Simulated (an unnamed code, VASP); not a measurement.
# Cross-check of Sn2C between VASP and the unnamed code, part 2 of 2

One calculation is typed for both programs; each brings its own data sets. How far apart do they land? The cell is generated by rule, not measured, and may not be a known phase. The cell is taken from a series of runs on this material, whose earlier steps may have relaxed, scaled, displaced or heated it; both programs get it as it stands.

VASP 6.6.1 and the unnamed code.

So far. Step 3 (VASP: single point, PBEsol, pair 1): The run ends at a pressure of -0.09 GPa, with forces up to 0.24 eV/Å. Step 5 (unnamed code: single point, PBEsol, pair 2): The run ends at a pressure of -0.31 GPa, with forces up to 0.41 eV/Å.

## (6) VASP: single point, PBEsol, pair 2

Level of this step: PBEsol; plane waves and PAW (C, Sn_d); invented cell (VASP).

The same cell, functional, mesh and smearing now go to VASP, with its own data sets.

INCAR reads:

```
SYSTEM = Sn2C
PREC = Accurate
ENCUT = 600
EDIFF = 1E-06
NELM = 120
ISMEAR = 1
SIGMA = 0.2
LREAL = .FALSE.
ALGO = Normal
GGA = PS
NBANDS = 39
LORBIT = 11
LWAVE = .FALSE.
LCHARG = .FALSE.
ISIF = 2
LASPH = .TRUE.
GGA_COMPAT = .FALSE.
KPAR = 2
```

POSCAR reads:

```
Sn2C
1.0
    0.0000000000      3.1280718686      3.1280718686
   -3.1280718686      3.1280718686      0.0000000000
   -3.1280718686     -3.1280718686      6.2561437372
C Sn
2 4
Direct
    0.9870800544      0.0064599729      0.0193799185
    0.0129199458      0.4935400271      0.4806200813
    0.7499684237      0.6250157882      0.8750473645
    0.7500315765      0.1249842118      0.3749526353
    0.2500315765      0.8749842118      0.6249526353
    0.2499684237      0.3750157882      0.1250473645
```

KPOINTS reads:

```
Automatic mesh
0
Gamma
12 12 12
0 0 0
```

The projector-augmented-wave data sets are C and Sn_d (PBE family, release 64).

Command:

```
$ mpirun -np 2 vasp_std
```

Numbers of over 12 decimals in the logs are rounded to 6 here.

Output:

```text
[banner, memory and clock lines left out]
running    2 mpi-ranks, on    1 nodes
[...]
[... a notice as in an earlier step ...]

 LDA part: xc-table for (Slater+PW92), standard interpolation
 POSCAR, INCAR and KPOINTS ok, starting setup
[...]
entering main loop
       N       E                     dE             d eps       ncg     rms          rms(c)
DAV:   1     0.695104094307E+03    0.69510E+03   -0.33930E+04 15262   0.276E+03
DAV:   2     0.783219182908E+02   -0.61678E+03   -0.60197E+03 14742   0.686E+02
DAV:   3    -0.224391159190E+02   -0.10076E+03   -0.96207E+02 16838   0.219E+02
DAV:   4    -0.297795585394E+02   -0.73404E+01   -0.70781E+01 18056   0.562E+01
[...]
DAV:  12    -0.282868405653E+02    0.31352E-04   -0.81160E-05 18712   0.672E-02    0.664E-03
DAV:  13    -0.282868409142E+02   -0.34893E-06   -0.24940E-05 13672   0.225E-02    0.398E-03
DAV:  14    -0.282868404680E+02    0.44619E-06   -0.69398E-07 10376   0.109E-02
   1 F= -.28286840E+02 E0= -.28288942E+02  d E =0.630335E-02
```

Parts of OUTCAR (step 6):

```text
  Total       -0.2268946     -0.2268946     -0.2268946      0.0427406     -0.0427406     -0.0427406
  in kB       -2.9692351     -2.9692351     -2.9692351      0.5593212     -0.5593212     -0.5593212
  external PRESSURE =      -2.9692351 kB  Pullay stress =       0.0000000 kB

 POSITION                                       TOTAL-FORCE (eV/Angst)
 -----------------------------------------------------------------------------------
     -0.08083      3.04724      3.20890        -0.231110     -0.231110      0.231110
     -3.04724      0.08083      3.04724         0.231110      0.231110     -0.231110
     -4.69231      1.56384      7.82038        -0.016926     -0.016926      0.016926
     -1.56384      1.56423      4.69191        -0.005213     -0.005213      0.005213
     -4.69191      1.56423      4.69191         0.016926      0.016926     -0.016926
     -1.56423      1.56384      1.56423         0.005213      0.005213     -0.005213
 -----------------------------------------------------------------------------------
    total drift:                                0.000000     -0.000000     -0.000000

  FREE ENERGIE OF THE ION-ELECTRON SYSTEM (eV)
  ---------------------------------------------------
  free  energy   TOTEN  =       -28.2868404680 eV

  energy  without entropy=      -28.2931438196  energy(sigma->0) =      -28.28894159

[... 2 parts as in an earlier step ...]

[... 1 further part left out ...]
[key lines of the parts left out:]
E-fermi :   8.0228
```

The run ends at a pressure of -0.30 GPa, with forces up to 0.40 eV/Å.

## (7) Comparison

The two programs side by side:

```
      quantity  unnamed  VASP  difference
pressure (GPa)   -0.31  -0.30       -0.02
```

Forces (eV/Å; atoms numbered as in POSCAR):

```
atom        unnamed x, y, z           VASP x, y, z
  C1  -0.234, -0.234, 0.234  -0.231, -0.231, 0.231
  C2   0.234, 0.234, -0.234   0.231, 0.231, -0.231
 Sn3  -0.018, -0.018, 0.018  -0.017, -0.017, 0.017
 Sn4  -0.004, -0.004, 0.004  -0.005, -0.005, 0.005
 Sn5   0.018, 0.018, -0.018   0.017, 0.017, -0.017
 Sn6   0.004, 0.004, -0.004   0.005, 0.005, -0.005
```

The forces differ by 2.0 meV/Å r.m.s., which is 1.5 % of the r.m.s. force of 0.134 eV/Å (both taken over all components).

## (8) the unnamed code: single point, PBEsol, pair 3

With cell and atoms fixed, the geometry can't cause a difference; cores, projectors, grids and the points listed under the comparison can.

The cell is taken from a series of runs on this material, whose earlier steps may have relaxed, scaled, displaced or heated it; both programs get it as it stands.

input.yaml reads:

```yaml
crystal:
  lattice:
    - [0.0, 3.1280718686, 3.1280718686]
    - [-3.1280718686, 3.1280718686, 0.0]
    - [-3.1280718686, -3.1280718686, 6.2561437372]
  atoms:
    - { symbol: C, position: [-0.0203027719, 0.0101513859, 0.0304541578] }
    - { symbol: C, position: [0.0203027719, 0.4898486141, 0.4695458422] }
    - { symbol: Sn, position: [0.7499503799, 0.62502481, 0.8750744301] }
    - { symbol: Sn, position: [0.7500496201, 0.12497519, 0.3749255699] }
    - { symbol: Sn, position: [0.2500496201, 0.87497519, 0.6249255699] }
    - { symbol: Sn, position: [0.2499503799, 0.37502481, 0.1250744301] }
kpoints:
  mp_grid: { grid: [12, 12, 12] }
hamiltonian:
  xc: pbesol
scf:
  occupations: { method: methfessel_paxton, width: 0.2 }
output:
  forces: true
  stress: true
  eigenvalues: true
```

Command:

```
$ dft run input.yaml --threads 4 --pin off --max-ram 7168MiB --backend cpu --events-out ev --progress --plain --runs-dir out
```

Output:

```text
[...]
Crystal: 6 atoms, lattice volume = 122.431 Å³
Basis set: ecut = 420 eV, 2437 PW (Γ), exchange–correlation on 60×60×108 points (8 copies of the dense FFT grid, shifted against one another)
Bands: 39, of which v1, the nominal top of the filled ones, is band 32 counted from 1 (31 counted from 0)
Symmetry: 12 space group operations
[...]
k-points: 189 of 1728
[...]
k-point 0: bands = [... 28 lower, 9.0015, 9.0015, 9.2941, 9.7929, 10.2134, 10.2134, 11.1384, 11.1384, ... 3 higher]
  k-point 1: bands = [... 28 lower, 8.9612, 8.9612, 9.1502, 10.2357, 10.2673, 10.2673, 11.1476, 11.1476, ... 3 higher]
  k-point 2: bands = [... 28 lower, 8.8614, 8.8614, 9.2473, 10.4057, 10.4057, 10.7985, 11.1728, 11.1728, ... 3 higher]
  k-point 188: bands = [... 28 lower, 8.3935, 8.5658, 10.6158, 11.1882, 11.7543, 11.8630, 12.0487, 12.6922, ... 3 higher]
[key lines of the parts left out:]
SCF converged after 8 iterations
Free energy (F): -24284.515510 eV
Fermi energy:    10.766554 eV
P = ⅓ Tr σ = -0.6678 GPa (-6.678 kbar)
```

It took 13 s on 4 threads of Arm Neoverse V2, shared host; peak memory 0.87 GiB.

The run ends at a pressure of -0.67 GPa, with forces up to 0.53 eV/Å.

## (9) VASP: single point, PBEsol, pair 3

The same cell, functional, mesh and smearing now go to VASP, with its own data sets.

INCAR is that of step 6.

POSCAR reads:

```
Sn2C
1.0
    0.0000000000      3.1280718686      3.1280718686
   -3.1280718686      3.1280718686      0.0000000000
   -3.1280718686     -3.1280718686      6.2561437372
C Sn
2 4
Direct
    0.9796972280      0.0101513859      0.0304541579
    0.0203027718      0.4898486141      0.4695458423
    0.7499503798      0.6250248100      0.8750744302
    0.7500496200      0.1249751900      0.3749255700
    0.2500496200      0.8749751900      0.6249255700
    0.2499503798      0.3750248100      0.1250744302
```

KPOINTS is that of step 6.

Command:

```
$ mpirun -np 2 vasp_std
```

Output:

```text
[... set-up lines as in an earlier step ...]
 entering main loop
       N       E                     dE             d eps       ncg     rms          rms(c)
DAV:   1     0.694174035518E+03    0.69417E+03   -0.33754E+04 15233   0.275E+03
DAV:   2     0.781209913596E+02   -0.61605E+03   -0.60123E+03 14742   0.685E+02
DAV:   3    -0.227011277675E+02   -0.10082E+03   -0.96330E+02 16858   0.219E+02
DAV:   4    -0.299592228639E+02   -0.72581E+01   -0.70116E+01 17997   0.563E+01
[...]
DAV:  12    -0.283626185343E+02    0.18902E-04   -0.67784E-05 18588   0.700E-02    0.963E-03
DAV:  13    -0.283626174968E+02    0.10375E-05   -0.20821E-05 13924   0.222E-02    0.345E-03
DAV:  14    -0.283626172883E+02    0.20843E-06   -0.10412E-06 10856   0.175E-02
   1 F= -.28362617E+02 E0= -.28364604E+02  d E =0.595893E-02
```

OUTCAR, selected parts (step 9):

```text
  Total       -0.4935002     -0.4935002     -0.4935002      0.2097198     -0.2097198     -0.2097198
  in kB       -6.4581444     -6.4581444     -6.4581444      2.7444783     -2.7444783     -2.7444783
  external PRESSURE =      -6.4581444 kB  Pullay stress =       0.0000000 kB

 POSITION                                       TOTAL-FORCE (eV/Angst)
 -----------------------------------------------------------------------------------
     -0.12702      3.00105      3.25509        -0.300621     -0.300621      0.300621
     -3.00105      0.12702      3.00105         0.300621      0.300621     -0.300621
     -4.69242      1.56373      7.82049        -0.036626     -0.036626      0.036626
     -1.56373      1.56435      4.69180        -0.040700     -0.040700      0.040700
     -4.69180      1.56435      4.69180         0.036626      0.036626     -0.036626
     -1.56435      1.56373      1.56435         0.040700      0.040700     -0.040700
 -----------------------------------------------------------------------------------
    total drift:                               -0.000000      0.000000      0.000000

  FREE ENERGIE OF THE ION-ELECTRON SYSTEM (eV)
  ---------------------------------------------------
  free  energy   TOTEN  =       -28.3626172883 eV

  energy  without entropy=      -28.3685762151  energy(sigma->0) =      -28.36460360

[... 2 parts as in an earlier step ...]

[... 1 further part left out ...]
[key lines of the parts left out:]
E-fermi :   7.9763
```

The run ends at a pressure of -0.65 GPa, with forces up to 0.52 eV/Å.

## (10) Comparison

Both answers:

```
      quantity  unnamed  VASP  difference
pressure (GPa)   -0.67  -0.65       -0.02
```

Forces (eV/Å; atoms numbered as in POSCAR):

```
atom        unnamed x, y, z           VASP x, y, z
  C1  -0.305, -0.305, 0.305  -0.301, -0.301, 0.301
  C2   0.305, 0.305, -0.305   0.301, 0.301, -0.301
 Sn3  -0.038, -0.038, 0.038  -0.037, -0.037, 0.037
 Sn4  -0.039, -0.039, 0.039  -0.041, -0.041, 0.041
 Sn5   0.038, 0.038, -0.038   0.037, 0.037, -0.037
 Sn6   0.039, 0.039, -0.039   0.041, 0.041, -0.041
```

The forces differ by 2.7 meV/Å r.m.s., which is 1.6 % of the r.m.s. force of 0.176 eV/Å (both taken over all components).

## (11) Summary of results

* r.m.s. force difference (single point, PBEsol, pair 1): 1.1 meV/Å
* r.m.s. force difference (single point, PBEsol, pair 2): 2.0 meV/Å
* r.m.s. force difference (single point, PBEsol, pair 3): 2.7 meV/Å

The r.m.s. force difference is 2.7 meV/Å (single point, PBEsol, pair 3), within the 12 meV/Å picked in this series as the mark of a large difference. 5 further pairs of this series are not shown here. How closely two codes agree says nothing of how well the functional describes the real material.

[Lines on the potential files, build, host, timing and source positions are cut from VASP's logs without a mark.]

[Logs are printed without paths, hosts, clocks, repeated set-up lines and the standing remarks that a program may print on its own settings, such as how far it seeks lower states.]

[Hosts, paths, dates, database ids (printed as entryN), source tags and the programs' standing remarks are cut or masked in the printed files.]

[VASP runs that did not converge can be left out without a line of their own.]
